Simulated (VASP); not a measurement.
A periodic (001) film of GaN (zinc blende) under biaxial in-plane strain, normal axis and ions relaxed with PBEsol. Gaps from mBJ in VASP (PAW), over mesh and path in the film cell's folded zone.

```json
[
 {"strain (%)": "-1", "gap (eV)": "2.935"},
 {"strain (%)": "+0", "gap (eV)": "2.907"},
 {"strain (%)": "+1", "gap (eV)": "2.793"}
]
```

Take the slope on the side of compression and predict the gap at -3 %.

The slope is -0.028 eV per cent, which gives 2.907 + (-0.028)(-3) = 2.99 eV. The run gave 2.97 eV, -0.02 eV from the line.

Runs of the series that failed, ran out of time, didn't relax or are held back are left out.

The compound is GaN in the zinc blende structure, a metastable form; wurtzite is the usual one.
